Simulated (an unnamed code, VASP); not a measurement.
# Si7Ge17 (generalised stacking fault on (111) (glide set) of a Ge-Si solid solution) in two plane-wave programs, part 2 of 2

Wanted: the spread between two codes on one cell, functional and k mesh. The cell is taken from a series of runs on this material, whose earlier steps may have relaxed, scaled, displaced or heated it; both programs get it as it stands.

VASP 6.6.1 and the unnamed code.

So far: Set-up; the unnamed code: single point, PBE.

**3. VASP: single point, PBE**

Level of this step: PBE; plane waves and PAW (Ge_d, Si) (VASP).

The same cell, functional, mesh and smearing now go to VASP, with its own data sets.

Lines of VASP's logs that name or quote its potential files are left out.

Contents of INCAR:

```
SYSTEM = Si7Ge17
PREC = Accurate
ENCUT = 500
EDIFF = 1E-06
NELM = 120
ISMEAR = -1
SIGMA = 0.025
LREAL = Auto
ALGO = Normal
GGA = PE
NBANDS = 464
LORBIT = 11
LWAVE = .FALSE.
LCHARG = .FALSE.
ISIF = 2
LASPH = .TRUE.
GGA_COMPAT = .FALSE.
KPAR = 2
```

Contents of POSCAR:

```
Si7Ge17
1.0
    6.8486500000      0.0000000000      0.0000000000
    0.0000000000     11.8622100000      0.0000000000
    6.2779500000      0.0000000000     19.5709100000
Ge Si
51 21
Direct
    0.4725200000      0.1676200000      0.0283500000
    0.3601200000      0.1667700000      0.1507100000
    0.6574800000      0.1668300000      0.1909200000
    0.8672500000      0.9989900000      0.1446300000
    0.0492000000      0.0008700000      0.3073600000
    0.3424600000      0.0008500000      0.3534400000
    0.6625300000      0.5002100000      0.1851200000
    0.5486700000      0.4997600000      0.3090900000
    0.8658300000      0.3344900000      0.1455100000
    0.1583800000      0.3322400000      0.1906700000
    0.3417400000      0.3336500000      0.3543100000
    0.8426900000      0.1662300000      0.3509600000
    0.7287800000      0.1671300000      0.4760300000
    0.2099600000      0.1658500000      0.6797300000
    0.5272500000      0.0005400000      0.5148300000
    0.4119000000      0.0006000000      0.6384900000
    0.6027300000      0.9995400000      0.7981700000
    0.8922400000      0.0019400000      0.8444400000
    0.4733600000      0.8327800000      0.0288300000
    0.6616500000      0.8328300000      0.1867200000
    0.5506600000      0.8321600000      0.3105100000
    0.9812200000      0.6663500000      0.0242400000
    0.8665900000      0.6677200000      0.1460100000
    0.1632300000      0.6677000000      0.1846700000
    0.0516500000      0.6677400000      0.3088800000
    0.3455300000      0.6658600000      0.3501700000
    0.2348500000      0.6672700000      0.4736400000
    0.8426700000      0.5018500000      0.3503900000
    0.7283900000      0.4994700000      0.4750200000
    0.0311700000      0.5001100000      0.5137800000
    0.9126600000      0.5003400000      0.6372700000
    0.2125500000      0.4992900000      0.6778300000
    0.0968600000      0.5013400000      0.8027700000
    0.7136600000      0.3345700000      0.6758400000
    0.5969500000      0.3332900000      0.8006600000
    0.8968900000      0.3333400000      0.8405500000
    0.7823300000      0.3334000000      0.9634800000
    0.3976700000      0.1674300000      0.8386600000
    0.2874700000      0.1666900000      0.9610700000
    0.8440500000      0.8327600000      0.3504600000
    0.7305300000      0.8332200000      0.4741000000
    0.0258900000      0.8328700000      0.5151500000
    0.9117500000      0.8340500000      0.6395500000
    0.2103300000      0.8347300000      0.6812100000
    0.0956400000      0.8329900000      0.8053500000
    0.5255400000      0.6663700000      0.5162400000
    0.4134400000      0.6677400000      0.6396700000
    0.7081700000      0.6659600000      0.6816500000
    0.5950300000      0.6668900000      0.8061800000
    0.8909600000      0.6660700000      0.8462300000
    0.3915400000      0.8336800000      0.8464100000
    0.5442600000      0.1664500000      0.3134700000
    0.9792700000      0.0002100000      0.0234500000
    0.1615200000      0.9999000000      0.1849000000
    0.2289000000      0.0002200000      0.4766300000
    0.4768500000      0.5002100000      0.0255400000
    0.3697700000      0.4997100000      0.1450300000
    0.9776700000      0.3347000000      0.0247100000
    0.0450000000      0.3325600000      0.3135100000
    0.2274100000      0.3338800000      0.4777900000
    0.0268900000      0.1674000000      0.5158800000
    0.9191300000      0.1672700000      0.6368400000
    0.0978200000      0.1651800000      0.8025100000
    0.7124200000      0.9997300000      0.6753800000
    0.7822100000      0.9988300000      0.9652400000
    0.3644900000      0.8325400000      0.1492500000
    0.5269000000      0.3333400000      0.5164300000
    0.4166400000      0.3332200000      0.6366900000
    0.7823400000      0.6656700000      0.9655500000
    0.3909100000      0.4992000000      0.8449600000
    0.2847800000      0.5009900000      0.9641800000
    0.2796500000      0.8337400000      0.9668100000
```

Contents of KPOINTS:

```
Automatic mesh
0
Gamma
3 1 1
0 0 0
```

Potentials, in the order of the species: Ge_d and Si (PBE family, release 64).

The run is started by

```console
> mpirun -np 8 vasp_std
```

Numbers of over 12 decimals in the logs are rounded to 6 here.

What it wrote:

```text
[banner, memory and clock lines left out]
running    8 mpi-ranks, on    1 nodes
[...]
|                                                                             |
|           W    W    AA    RRRRR   N    N  II  N    N   GGGG   !!!           |
|           W    W   A  A   R    R  NN   N  II  NN   N  G    G  !!!           |
|           W    W  A    A  R    R  N N  N  II  N N  N  G       !!!           |
|           W WW W  AAAAAA  RRRRR   N  N N  II  N  N N  G  GGG   !            |
|           WW  WW  A    A  R   R   N   NN  II  N   NN  G    G                |
|           W    W  A    A  R    R  N    N  II  N    N   GGGG   !!!           |
|                                                                             |
|     For optimal performance we recommend to set                             |
|       NCORE = 2 up to number-of-cores-per-socket                            |
|     NCORE specifies how many cores store one orbital (NPAR=cpu/NCORE).      |
|     This setting can greatly improve the performance of VASP for DFT.       |
|     The default, NCORE=1 might be grossly inefficient on modern             |
|     multi-core architectures or massively parallel machines. Do your        |
|     Unfortunately you need to use the default for GW and RPA                |
|     calculations (for HF NCORE is supported but not extensively tested      |
|     yet).                                                                   |
|                                                                             |

 LDA part: xc-table for (Slater+PW92), standard interpolation
 POSCAR, INCAR and KPOINTS ok, starting setup
[...]
entering main loop
       N       E                     dE             d eps       ncg     rms          rms(c)
DAV:   1     0.148534357993E+05    0.14853E+05   -0.28368E+05  1936   0.416E+03
DAV:   2     0.305420122511E+04   -0.11799E+05   -0.11481E+05  1856   0.104E+03
DAV:   3     0.206744924443E+03   -0.28475E+04   -0.27226E+04  1872   0.297E+02
DAV:   4    -0.292225461271E+03   -0.49897E+03   -0.46416E+03  2160   0.118E+02
[...]
DAV:  61    -0.327737711228E+03    0.15665E-05   -0.28835E-05  2344   0.139E-01    0.147E-02
DAV:  62    -0.327737712942E+03   -0.17140E-05   -0.15610E-05  1744   0.199E-02    0.143E-02
DAV:  63    -0.327737713135E+03   -0.19278E-06   -0.61353E-06  1512   0.111E-02
   1 F= -.32773771E+03 E0= -.32771940E+03  d E =-.366220E-01
```

From OUTCAR (step 3):

```text
 POSITION                                       TOTAL-FORCE (eV/Angst)
 -----------------------------------------------------------------------------------
      3.41410      1.98834      0.55484         4.744950     -0.090406     -0.009506
      3.41249      1.97826      2.94953        -0.039349     -0.370259     -0.002560
      5.70144      1.97897      3.73648         0.233581     -0.059476      0.006130
      6.84747     11.85023      2.83054         0.120187      0.278789     -0.008565
      2.26654      0.01032      6.01531         0.181977     -0.131856     -0.005606
      4.56427      0.01008      6.91714        -0.012761      0.025327      0.001158
      5.69961      5.93360      3.62297        -0.338885      0.123626      0.000207
      5.69810      5.92826      6.04917        -0.120993     -0.166735     -0.000464
      6.84327      3.96779      2.84776         0.088695     -0.350252     -0.005470
      2.28171      3.94110      3.73159         0.038053      0.788990      0.004588
      4.56480      3.95783      6.93417        -0.194664     -0.321716      0.000566
      7.97460      1.97186      6.86861        -0.104801      0.309641     -0.005219
      7.97965      1.98253      9.31634         0.328587      0.371646      0.006411
      5.70525      1.96735     13.30293        -0.189039      0.616985      0.003304
[...]
-----------------------------------------------------------------------------------
    total drift:                               -0.011451     -0.004819     -0.007945

  FREE ENERGIE OF THE ION-ELECTRON SYSTEM (eV)
  ---------------------------------------------------
  free  energy   TOTEN  =      -327.7377131348 eV

  energy  without entropy=     -327.7010911580  energy(sigma->0) =     -327.71940215
```

The run ends at a pressure of 4.13 GPa, with forces up to 5.3 eV/Å.

**4. Differences**

Known differences besides the potentials themselves: the cutoff is 420 eV in the unnamed code and 500 eV in VASP (PREC = Accurate, projectors in real space). Total energies have different zeros and are not compared.

Both answers:

```tsv
quantity	unnamed code	VASP	difference
pressure (GPa)	4.37	4.13	+0.24
gap on the k mesh (eV)	0.061	0.062	-0.001
```

Forces on 8 of the 72 atoms, those with the largest forces and the largest differences (eV/Å; atoms numbered as in POSCAR):

```tsv
atom	unnamed code x, y, z	VASP x, y, z
Ge22	5.139, 0.072, -0.002	5.105, 0.071, -0.025
Ge37	-4.654, 0.045, -0.001	-4.624, 0.046, 0.021
Ge39	-4.837, -0.006, 0.000	-4.821, -0.006, 0.010
Si53	4.861, -0.092, -0.004	4.846, -0.093, -0.014
Si58	4.987, 0.101, -0.002	4.958, 0.103, -0.020
Si65	-4.767, 0.054, 0.004	-4.754, 0.055, 0.014
Si69	-5.302, -0.154, 0.004	-5.272, -0.154, 0.025
Si72	-4.829, 0.185, 0.003	-4.802, 0.185, 0.021
```

The forces differ by 7.0 meV/Å r.m.s., which is 0.6 % of the r.m.s. force of 1.148 eV/Å (both taken over all components). A gap on the mesh is an upper bound, since the band edges may lie between its points.

**5. Results**

| Property | Result |
| --- | --- |
| r.m.s. force difference (single point, PBE) | 0.61 % of the r.m.s. force |

**Reading.** The r.m.s. force difference is 0.61 % of the r.m.s. force (single point, PBE), within the 3 % picked in this series as the mark of a large difference. How closely two codes agree says nothing of how well the functional describes the real material.

[Lines on the potential files, build, host, timing and source positions are cut from VASP's logs without a mark.]

[Logs are printed without paths, hosts, clocks, repeated set-up lines and the standing remarks that a program may print on its own settings, such as how far it seeks lower states.]

[Hosts, paths, dates, database ids (printed as entryN), source tags and the programs' standing remarks are cut or masked in the printed files.]

[VASP runs that did not converge can be left out without a line of their own.]
